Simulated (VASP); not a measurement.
Level of theory: LDA (Ceperley-Alder, Perdew-Zunger), VASP's LDA PAW potentials (set 64) (plane waves; VASP).

VASP input:

### KPOINTS
```
Regular mesh
0
gamma
 7 7 5
```

### INCAR
```
ALGO  =  Normal
EDIFF  =  1E-6
EDIFFG  =  -0.01
ENCUT  =  620
IBRION  =  2
ISIF  =  3
ISMEAR  =  0
LASPH  =  .TRUE.
LATTICE_CONSTRAINTS  =  .FALSE. .FALSE. .TRUE.
LCHARG  =  .FALSE.
LMAXMIX  =  4
LREAL  =  .FALSE.
LWAVE  =  .FALSE.
NELM  =  100
NSW  =  30
PREC  =  Accurate
SIGMA  =  0.05
SYSTEM  =  GaN
```

### POSCAR
```
GaN
1.0
  3.0938197088   0.0000000000   0.0000000000
  0.0000000000   3.0938197088   0.0000000000
  0.0000000000   0.0000000000   4.5344461937
Ga N
2 2
Cart
  0.0000000000   0.0000000000   0.0000000000
  1.5469098544   1.5469098544   2.2672230969
  1.5469098544   0.0000000000   1.1336115484
  0.0000000000   1.5469098544   3.4008346453
```

POTCAR, in this order: Ga_d N (LDA.64 set). Program: vasp_std.

The resulting files:

OSZICAR:
```
       N       E                     dE             d eps       ncg     rms          rms(c)
DAV:   1     0.282270289491E+03    0.28227E+03   -0.20556E+04  1448   0.337E+03
DAV:   2     0.530741008307E+01   -0.27696E+03   -0.26806E+03  1414   0.561E+02
DAV:   3    -0.306936531430E+02   -0.36001E+02   -0.35704E+02  1548   0.160E+02
DAV:   4    -0.320665520105E+02   -0.13729E+01   -0.13691E+01  1756   0.328E+01
DAV:   5    -0.320917348901E+02   -0.25183E-01   -0.25178E-01  1556   0.388E+00    0.109E+01
DAV:   6    -0.278679670517E+02    0.42238E+01   -0.15357E+01  2390   0.611E+01    0.317E+00
DAV:   7    -0.279171743599E+02   -0.49207E-01   -0.15813E+00  1404   0.993E+00    0.258E+00
DAV:   8    -0.278789557225E+02    0.38219E-01   -0.31720E-01  2310   0.801E+00    0.963E-01
DAV:   9    -0.278556309466E+02    0.23325E-01   -0.11630E-01  2302   0.588E+00    0.283E-01
DAV:  10    -0.278565520449E+02   -0.92110E-03   -0.56603E-03  1580   0.815E-01    0.949E-02
DAV:  11    -0.278562399272E+02    0.31212E-03   -0.16300E-03  2122   0.807E-01    0.819E-03
DAV:  12    -0.278562610972E+02   -0.21170E-04   -0.20332E-04  1404   0.109E-01    0.154E-02
DAV:  13    -0.278562548074E+02    0.62898E-05   -0.25203E-05  1794   0.741E-02    0.573E-04
DAV:  14    -0.278562553254E+02   -0.51796E-06   -0.52873E-06  1382   0.173E-02
   1 F= -.27856255E+02 E0= -.27856255E+02  d E =-.278563E+02
       N       E                     dE             d eps       ncg     rms          rms(c)
DAV:   1    -0.278659998073E+02   -0.97450E-02   -0.18857E-01  1706   0.850E+00    0.640E-01
DAV:   2    -0.278598503859E+02    0.61494E-02   -0.27416E-02  1780   0.367E+00    0.329E-01
DAV:   3    -0.278573863114E+02    0.24641E-02   -0.38420E-03  2232   0.142E+00    0.731E-02
DAV:   4    -0.278572690012E+02    0.11731E-03   -0.10133E-03  1376   0.305E-01    0.324E-02
DAV:   5    -0.278572426910E+02    0.26310E-04   -0.62968E-05  1918   0.885E-02    0.158E-02
DAV:   6    -0.278572424975E+02    0.19346E-06   -0.95981E-06  1750   0.346E-02
   2 F= -.27857242E+02 E0= -.27857242E+02  d E =-.987172E-03
       N       E                     dE             d eps       ncg     rms          rms(c)
DAV:   1    -0.278573821201E+02   -0.13943E-03   -0.28467E-03  1722   0.104E+00    0.803E-02
DAV:   2    -0.278572851207E+02    0.96999E-04   -0.41463E-04  1756   0.449E-01    0.410E-02
DAV:   3    -0.278572471514E+02    0.37969E-04   -0.59626E-05  2232   0.177E-01    0.928E-03
DAV:   4    -0.278572451317E+02    0.20197E-05   -0.16506E-05  1370   0.395E-02    0.362E-03
DAV:   5    -0.278572448448E+02    0.28690E-06   -0.76444E-07   726   0.106E-02
   3 F= -.27857245E+02 E0= -.27857245E+02  d E =-.989519E-03
```

OUTCAR:
```
------------------------ aborting loop because EDIFF is reached ----------------------------------------
  FORCE on cell =-STRESS in cart. coord.  units (eV):
  Direction    XX          YY          ZZ          XY          YZ          ZX
  --------------------------------------------------------------------------------------
  Total        1.5706517      1.5706517      0.0273928      0.0000000      0.0000000      0.0000000
  in kB       57.7224564     57.7224564      1.0067027      0.0000000      0.0000000      0.0000000
  external PRESSURE =      38.8172052 kB  Pullay stress =       0.0000000 kB
  volume of cell :       43.60
      direct lattice vectors                 reciprocal lattice vectors
     3.093819709  0.000000000  0.000000000     0.323225040  0.000000000  0.000000000
     0.000000000  3.093819709  0.000000000     0.000000000  0.323225040  0.000000000
     0.000000000  0.000000000  4.554656775     0.000000000  0.000000000  0.219555512
  FREE ENERGIE OF THE ION-ELECTRON SYSTEM (eV)
  ---------------------------------------------------
  free  energy   TOTEN  =       -27.8572448448 eV

  energy  without entropy=      -27.8572448448  energy(sigma->0) =      -27.85724484

 reached required accuracy - stopping structural energy minimisation
```
(Selected blocks of OUTCAR.)

**CONTCAR**
```
GaN
   1.00000000000000
     3.0938197087999999    0.0000000000000000    0.0000000000000000
     0.0000000000000000    3.0938197087999999    0.0000000000000000
     0.0000000000000000    0.0000000000000000    4.5546567748332603
  Ga              N
     2     2
Direct
     0.0000000000000000    0.0000000000000000    0.0000000000000000
     0.5000000000000000    0.5000000000000000    0.5000000000000000
     0.5000000000000000    0.0000000000000000    0.2500000000000000
     0.0000000000000000    0.5000000000000000    0.7500000000000000
```

**OUTCAR**
```
 val. band max:        5.6537470709   @ k =   0.0000   0.0000   0.0000

 cond. band min:       7.6439621496   @ k =   0.0000   0.0000   0.0000


 Fermi energy:         5.8897142164

 k-point     1 :       0.0000    0.0000    0.0000
  band No.  band energies     occupation
      1     -10.6501      2.00000
      2      -9.4405      2.00000
      3      -8.0600      2.00000
      4      -8.0121      2.00000
      5      -8.0121      2.00000
      6      -7.9280      2.00000
      7      -7.6730      2.00000
      8      -7.6730      2.00000
      9      -7.6633      2.00000
     10      -7.6569      2.00000
     11      -7.5821      2.00000
     12      -5.9703      2.00000
     13      -1.1294      2.00000
     14       2.8949      2.00000
     15       2.8949      2.00000
     16       5.4436      2.00000
     17       5.6537      2.00000
     18       5.6537      2.00000
     19       7.6440      0.00000
     20       9.0508      0.00000
     21      12.7950      0.00000
     22      15.9743      0.00000

 k-point     2 :       0.1429    0.0000    0.0000
  band No.  band energies     occupation
      1     -10.4807      2.00000
      2      -9.4409      2.00000
      3      -8.0303      2.00000
      4      -7.9943      2.00000
      5      -7.9678      2.00000
      6      -7.9076      2.00000
      7      -7.7130      2.00000
      8      -7.6910      2.00000
      9      -7.6665      2.00000
     10      -7.6549      2.00000
     11      -7.5989      2.00000
     12      -5.8245      2.00000
     13      -0.9784      2.00000
     14       1.9596      2.00000
     15       3.0894      2.00000
     16       4.3406      2.00000
     17       5.0890      2.00000
     18       5.6005      2.00000
     19       8.6894      0.00000
     20       9.8433      0.00000
     21      13.3703      0.00000
     22      15.1851      0.00000

 k-point     3 :       0.2857    0.0000    0.0000
  band No.  band energies     occupation
      1     -10.0767      2.00000
...
```

The compound is GaN in the zinc blende structure, a metastable form; wurtzite is the usual one. This cell is a film held at an in-plane strain of -2 % and -2 %. Symmetry was kept, so distortions that lower it aren't found.
